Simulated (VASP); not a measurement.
# LuAs (F-43m) in VASP: G0W0 quasiparticle levels with LDA

Aim: the G0W0 quasiparticle levels of LuAs with LDA.

Everything below comes from runs of VASP 6.6.1. Logs are shortened: lines on timing, memory, paths and dates and some standing lists are left out, and cuts for length are marked.

## Step 1: The cell of the first run

The structure is cubic, space group F-43m (No. 216). The conventional cell has a = 6.311 Å, b = 6.311 Å, c = 6.311 Å, α = 90.00°, β = 90.00°, γ = 90.00°. Lu (site symmetry -43m) has 4 As at 2.73 Å within 3.6 Å. Within 3.6 Å of As (site symmetry -43m) lie 4 Lu at 2.73 Å.

## Step 2: G0W0 quasiparticle levels, LDA

POSCAR reads:

```
LuAs
1.0
    0.0000000000      3.1553796728      3.1553796728
    3.1553796728      0.0000000000      3.1553796728
    3.1553796728      3.1553796728      0.0000000000
Lu As
1 1
Direct
    0.0000000000      0.0000000000      0.0000000000
    0.2500000000      0.2500000000      0.2500000000
```

INCAR.step1 reads:

```
ALGO     = Normal         # electronic algorithm
EDIFF    = 1E-8           # SCF threshold, eV
ENCUT    = 500            # plane-wave cutoff, eV
GGA      = CA             # functional
ISMEAR   = 0              # smearing method
LASPH    = T              # aspherical terms in the spheres
LCHARG   = F              # write CHGCAR
LREAL    = F              # projectors in reciprocal space
LWAVE    = T              # write WAVECAR
NELM     = 100            # most SCF steps
PREC     = Accurate       # precision mode
SIGMA    = 0.01           # smearing width, eV
```

INCAR.step2 reads:

```
ALGO     = Exact          # electronic algorithm
EDIFF    = 1E-8           # SCF threshold, eV
ENCUT    = 500            # plane-wave cutoff, eV
GGA      = CA             # functional
ISMEAR   = 0              # smearing method
ISTART   = 1            
LASPH    = T              # aspherical terms in the spheres
LCHARG   = F              # write CHGCAR
LOPTICS  = T              # frequency-dependent dielectric function
LREAL    = F              # projectors in reciprocal space
LWAVE    = T              # write WAVECAR
NBANDS   = 251            # bands
NELM     = 1              # most SCF steps
PREC     = Accurate       # precision mode
SIGMA    = 0.01           # smearing width, eV
```

INCAR.step3 reads:

```
ALGO     = EVGW0          # electronic algorithm
EDIFF    = 1E-8           # SCF threshold, eV
ENCUT    = 500            # plane-wave cutoff, eV
ENCUTGW  = 140.0          # cutoff of the response function
GGA      = CA             # functional
ISMEAR   = 0              # smearing method
ISTART   = 1            
LASPH    = T              # aspherical terms in the spheres
LCHARG   = F              # write CHGCAR
LREAL    = F              # projectors in reciprocal space
LWAVE    = F              # write WAVECAR
NBANDS   = 251            # bands
NBANDSGW = 23           
NELMGW   = 1            
NOMEGA   = 96             # frequency points
OMEGAMAX = 20           
PREC     = Accurate       # precision mode
PRECFOCK = Fast         
SIGMA    = 0.01           # smearing width, eV
```

KPOINTS reads:

```
k-points
0
Gamma
  4 4 4
```

Potentials or basis: VASP PAW PBE potentials, release 64 (Lu, As_GW).

Started as:

```console
cat potpaw_PBE.64/Lu/POTCAR potpaw_PBE.64/As_GW/POTCAR > POTCAR
cp INCAR.step1 INCAR
mpirun -np 1 vasp_std > vasp.out
cp INCAR.step2 INCAR
mpirun -np 1 vasp_std > vasp.out
cp INCAR.step3 INCAR
mpirun -np 1 vasp_std > vasp.out
```

OUTCAR:

```text
EDIFF = 1E-8
   ENCUT = 500
   ENCUTGW = 140.0
   GGA = CA
   ISMEAR = 0
   ISTART = 1
   LASPH = T
   LREAL = F
   NELMGW = 1
   PREC = Accurate
   PRECFOCK = Fast

 ion  position               nearest neighbor table
   1  0.000  0.000  0.000-   2 2.73   2 2.73   2 2.73   2 2.73
   2  0.250  0.250  0.250-   1 2.73   1 2.73   1 2.73   1 2.73

  LATTYP: Found a face centered cubic cell.
 ALAT       =     6.3107593456

  Lattice vectors:

 A1 = (   0.0000000000,   3.1553796728,   3.1553796728)
 A2 = (   3.1553796728,   0.0000000000,   3.1553796728)
 A3 = (   3.1553796728,   3.1553796728,   0.0000000000)

Analysis of symmetry for initial positions (statically):
=====================================================================
 Subroutine PRICEL returns:
 Original cell was already a primitive cell.

 Routine SETGRP: Setting up the symmetry group for a
 face centered cubic supercell.

 Subroutine GETGRP returns: Found 24 space group operations
 (whereof 24 operations were pure point group operations)
 out of a pool of 48 trial point group operations.

The static configuration has the point symmetry T_d .

Analysis of symmetry for dynamics (positions and initial velocities):
=====================================================================
 Subroutine PRICEL returns:
 Original cell was already a primitive cell.

 Routine SETGRP: Setting up the symmetry group for a
 face centered cubic supercell.

 Subroutine GETGRP returns: Found 24 space group operations
 (whereof 24 operations were pure point group operations)
 out of a pool of 48 trial point group operations.

The dynamic configuration has the point symmetry T_d .

 Subroutine INISYM returns: Found 24 space group operations
 (whereof 24 operations are pure point group operations),
 and found     1 'primitive' translations

----------------------------------------------------------------------------------------

                                     Primitive cell

  volume of cell :      62.8326

  direct lattice vectors                    reciprocal lattice vectors
     0.000000000  3.155379673  3.155379673    -0.158459536  0.158459536  0.158459536
     3.155379673  0.000000000  3.155379673     0.158459536 -0.158459536  0.158459536
     3.155379673  3.155379673  0.000000000     0.158459536  0.158459536 -0.158459536

  length of vectors
     4.462380728  4.462380728  4.462380728     0.274459968  0.274459968  0.274459968

  position of ions in fractional coordinates (direct lattice)
     0.000000000  0.000000000  0.000000000
     0.250000000  0.250000000  0.250000000

  ion indices of the primitive-cell ions
   primitive index   ion index
                 1           1
                 2           2

----------------------------------------------------------------------------------------

 KPOINTS: k-points

Automatic generation of k-mesh.
 Grid dimensions read from file:
 generate k-points for:    4    4    4

 Generating k-lattice:

  Cartesian coordinates                     Fractional coordinates (reciprocal lattice)
    -0.039614884  0.039614884  0.039614884     0.250000000  0.000000000  0.000000000
     0.039614884 -0.039614884  0.039614884     0.000000000  0.250000000  0.000000000
     0.039614884  0.039614884 -0.039614884     0.000000000  0.000000000  0.250000000

  Length of vectors
     0.068614992  0.068614992  0.068614992

  Shift w.r.t. Gamma in fractional coordinates (k-lattice)
     0.000000000  0.000000000  0.000000000

 Subroutine IBZKPT returns following result:
 ===========================================

 Found      8 irreducible k-points:

 Following reciprocal coordinates:
            Coordinates               Weight
  0.000000  0.000000  0.000000      1.000000
  0.250000  0.000000  0.000000      8.000000
  0.500000  0.000000  0.000000      4.000000
  0.250000  0.250000  0.000000      6.000000
  0.500000  0.250000  0.000000     24.000000
 -0.250000  0.250000  0.000000     12.000000
  0.500000  0.500000  0.000000      3.000000
 -0.250000  0.500000  0.250000      6.000000
   k-points           NKPTS =      8   k-points in BZ     NKDIM =     64   number of bands    NBANDS=    251
   number of dos      NEDOS =    301   number of ions     NIONS =      2
   total plane-waves  NPLWV =  46656
   dimension x,y,z NGX =    36 NGY =   36 NGZ =   36
   dimension x,y,z NGXF=    72 NGYF=   72 NGZF=   72
   ions per type =               1   1
   NGX,Y,Z   is equivalent  to a cutoff of  13.41, 13.41, 13.41 a.u.
   NGXF,Y,Z  is equivalent  to a cutoff of  26.82, 26.82, 26.82 a.u.
 SYSTEM =  unknown system
   PREC   = accura    normal or accurate (medium, high low for compatibility)
   ISTART =      1    job   : 0-new  1-cont  2-samecut
   ICHARG =      0    charge: 1-file 2-atom 10-const
   ISPIN  =      1    spin polarized calculation?
   LNONCOLLINEAR =      F non collinear calculations
   LSORBIT =      F    spin-orbit coupling
   LASPH  =      T    aspherical Exc in radial PAW
   ENCUT  =  500.0 eV  36.75 Ry    6.06 a.u.   8.14  8.14  8.14*2*pi/ulx,y,z
   NELM   =     60;   NELMIN=  2; NELMDL=  0     # of ELM steps
   EDIFF  = 0.1E-07   stopping-criterion for ELM
   LREAL  =      F    real-space projection
   EDIFFG = 0.1E-06   stopping-criterion for IOM
   NSW    =      0    number of steps for IOM
   IBRION =     -1    ionic relax: 0-MD 1-quasi-New 2-CG
   NFREE  =      0    steps in history (QN), initial steepest desc. (CG)
   ISIF   =      0    stress and relaxation
   ISYM   =      3    0-nonsym 1-usesym 2-fastsym
   POTIM  = 0.5000    time-step for ionic-motion
   TEBEG  =    0.0;   TEEND  =   0.0 temperature during run
   PSTRESS=    0.0 pullay stress
   NELECT =      30.0000    total number of electrons
   NUPDOWN=      -1.0000    fix difference up-down
   EMIN   =  10.00;   EMAX   =-10.00  energy-range for DOS
   EFERMI =   0.00;   METHOD = LEGACY
   ISMEAR =     0;   SIGMA  =   0.01  broadening in eV -4-tet -1-fermi 0-gaus
   EFERMI_NEDOS =   21; number of points for ismear=-14 and -15
   IALGO  =     38    algorithm
   IMIX   =      4    mixing-type and parameters
     AMIX     =   0.40;   BMIX     =  1.00
     AMIX_MAG =   1.60;   BMIX_MAG =  1.00
  volume/ion in A,a.u.               =      31.42       212.01
  Fermi-wavevector in a.u.,A,eV,Ry     =   1.279539  2.417979 22.275741  1.637221
  Thomas-Fermi vector in A             =   2.412019
   LORBIT       =      0    0 simple, 1 ext, 2 COOP (PROOUT), +10 PAW based schemes
   GGA     = CA    functional components
   LHFCALC =     T    Hartree Fock is set to
   PRECFOCK=fast      Normal, Fast or Accurate (Low or Medium for compatibility)
   ENCUT4O =  -1.0   cutoff for four orbital integrals eV
   NKREDX  =     1    reduce k-point grid by
   NKREDY  =     1    reduce k-point grid by
   NKREDZ  =     1    reduce k-point grid by
   AEXX    =    1.0000 exact exchange contribution
   HFSCREEN=    0.0000 screening length (either q_TF or 0.3 A-1)
   HFSCREENC=   0.0000 screening length for correlation (either q_TF or 0.3 A-1)
   ENCUTFOCK=  -1.0 apply spherical cutoff to Coloumb kernel
   IVDW    =     0    specifies the selected vdW correction
   LEPSILON=     F    determine dielectric tensor
   LRPA    =     F    only Hartree local field effects (RPA)
   LRPAFORCE           =     F    calculate RPA forces
   ENCUTGW             = 140.0    cutoff for response function in eV
   ENCUTGWSOFT         = 112.0    soft cutoff for Coulomb kernel in GW response function in eV
   ENCUTLF             =  -1.0    cutoff for local field effects
   NELMGW              =     1    number of iterations in solving QP/BSE equation
   NELMHF              =     1    number of iterations in the inner HF iteration
   NKREDLFX            =     1    NKREDLFY  =   1   NKREDLFZ  =   1
 non-spin polarized calculation
 Gauss-broadening in eV      SIGMA  =   0.01
  energy-cutoff  :      500.00
  volume of cell :       62.83
 maximum number of plane-waves:      1639
 NGX is ok and might be reduce to    36
  NGX = 18; NGY = 18; NGZ = 18
   NGX = 17   NGY = 17   NGZ = 17
 maximum number of plane-waves:       259
 NGX is ok and might be reduce to    18

 QP shifts <psi_nk| G(iteration)W_0 |psi_nk>: iteration 1
 for sc-GW calculations column KS-energies equals QP-energies in previous step
 and V_xc(KS)=  KS-energies - (<T + V_ion + V_H > + <T+V_H+V_ion>^1  + <V_x>^1)

 k-point   1 :       0.0000    0.0000    0.0000
  band No.  KS-energies  QP-energies   sigma(KS)   V_xc(KS)     V^pw_x(r,r')   Z            occupation Imag(sigma)

      1     -54.6856     -54.4271     -21.8560     -22.3923     -36.1547       0.4820       2.0000       1.6389
      2     -25.5359     -26.7075     -22.3803     -20.5756     -28.5023       0.6492       2.0000       0.2805
      3     -25.5359     -26.7075     -22.3803     -20.5756     -28.5023       0.6492       2.0000       0.2805
      4     -25.5359     -26.7075     -22.3803     -20.5756     -28.5023       0.6492       2.0000       0.2805
      5      -9.0735      -9.4824     -12.2871     -11.6334     -17.7552       0.6255       2.0000       0.9377
      6      -3.7216      -5.3556     -28.9322     -26.2254     -40.8695       0.6037       2.0000       0.1830
[... 15 lines left out ...]
     22       9.1454       9.5077     -10.3908     -10.8916      -4.8929       0.7235       0.0000      -0.4941
     23       9.1454       9.5077     -10.3908     -10.8916      -4.8929       0.7235       0.0000      -0.4941

 k-point   2 :       0.2500    0.0000    0.0000
  band No.  KS-energies  QP-energies   sigma(KS)   V_xc(KS)     V^pw_x(r,r')   Z            occupation Imag(sigma)

      1     -54.6852     -54.4260     -21.8566     -22.3928     -36.1545       0.4834       2.0000       1.6393
      2     -25.5599     -26.7249     -22.3593     -20.5342     -28.5043       0.6383       2.0000       0.3207
      3     -25.5394     -26.7120     -22.3792     -20.5701     -28.5068       0.6482       2.0000       0.2819
      4     -25.5394     -26.7120     -22.3792     -20.5701     -28.5068       0.6482       2.0000       0.2819
      5      -8.7337      -9.1613     -12.5682     -11.8938     -17.8437       0.6341       2.0000       0.8834
      6      -3.7205      -5.3564     -28.9162     -26.2139     -40.8450       0.6053       2.0000       0.1834
[... 15 lines left out ...]
     22       7.9435       8.2060      -8.2996      -8.6436      -3.6922       0.7631       0.0000      -0.3037
     23       9.8413      10.2427      -9.6179     -10.1533      -4.4833       0.7498       0.0000      -0.4616

 k-point   3 :       0.5000    0.0000    0.0000
  band No.  KS-energies  QP-energies   sigma(KS)   V_xc(KS)     V^pw_x(r,r')   Z            occupation Imag(sigma)

      1     -54.6848     -54.4248     -21.8570     -22.3934     -36.1541       0.4846       2.0000       1.6396
      2     -25.5836     -26.7520     -22.3391     -20.4935     -28.5083       0.6331       2.0000       0.3590
      3     -25.5429     -26.7151     -22.3777     -20.5645     -28.5108       0.6465       2.0000       0.2835
      4     -25.5429     -26.7151     -22.3777     -20.5645     -28.5108       0.6465       2.0000       0.2835
      5      -8.3623      -8.8074     -12.8820     -12.2068     -17.9627       0.6592       2.0000       0.8369
      6      -3.7182      -5.3540     -28.9413     -26.2340     -40.8880       0.6042       2.0000       0.1831
[... 15 lines left out ...]
     22      10.0463      10.6968     -10.1163     -10.9743      -4.9152       0.7581       0.0000      -0.5309
     23      11.3065      11.9773     -11.1234     -12.0148      -5.5716       0.7525       0.0000      -0.7148
[... 85 lines left out ...]
      1     -54.6845     -54.4211     -21.8571     -22.3937     -36.1537       0.4908       2.0000       1.6398
      2     -25.5842     -26.7483     -22.3331     -20.4932     -28.4965       0.6327       2.0000       0.3708
      3     -25.5527     -26.7219     -22.3717     -20.5479     -28.5199       0.6411       2.0000       0.2909
      4     -25.5527     -26.7219     -22.3717     -20.5479     -28.5199       0.6411       2.0000       0.2909
      5      -8.1147      -8.5732     -13.0841     -12.4127     -18.0390       0.6829       2.0000       0.8183
      6      -3.7315      -5.3424     -28.6720     -26.0253     -40.4891       0.6086       2.0000       0.1899
[... 15 lines left out ...]
     22       9.9049      10.7272     -11.5305     -12.6422      -5.8211       0.7397       0.0000      -0.6764
     23      10.7916      11.2387      -9.1056      -9.6883      -3.7872       0.7674       0.0000      -0.5525

 k-point   8 :      -0.2500    0.5000    0.2500
  band No.  KS-energies  QP-energies   sigma(KS)   V_xc(KS)     V^pw_x(r,r')   Z            occupation Imag(sigma)

      1     -54.6845     -54.4206     -21.8572     -22.3937     -36.1539       0.4919       2.0000       1.6398
      2     -25.5762     -26.7437     -22.3419     -20.5081     -28.5045       0.6367       2.0000       0.3653
      3     -25.5608     -26.7233     -22.3637     -20.5328     -28.5136       0.6349       2.0000       0.2951
      4     -25.5529     -26.7199     -22.3710     -20.5475     -28.5186       0.6400       2.0000       0.2909
      5      -8.1164      -8.5744     -13.0784     -12.4100     -18.0410       0.6851       2.0000       0.8215
      6      -3.7420      -5.3430     -28.6426     -25.9923     -40.4604       0.6041       2.0000       0.1894
[... 15 lines left out ...]
     22       9.4954      10.1619      -9.9140     -10.7869      -4.9429       0.7635       0.0000      -0.4236
     23       9.8749      10.5700     -10.9121     -11.8249      -5.8388       0.7616       0.0000      -0.4961
```

It took 17 min on 1 thread of Intel Xeon 6975P-C (Granite Rapids), shared host; peak memory 0.85 GiB.

What came out:

```yaml
Quasiparticle_gap: 2.39 eV
Least_direct_quasiparticle_gap: 2.39 eV
Band_gap_of_the_starting_levels_on_the_mesh: 1.53 eV
Least_direct_gap_of_the_starting_levels_on_the_mesh: 1.53 eV
```

Caveat: the k points lie up to 0.43 Å⁻¹ apart; bands, screening cutoff and mesh are small and nothing is extrapolated, so the quasiparticle values aren't converged; the structure was generated, so it needn't be the stable form of LuAs; spin-orbit coupling is left out, which moves the levels of the heavy elements.
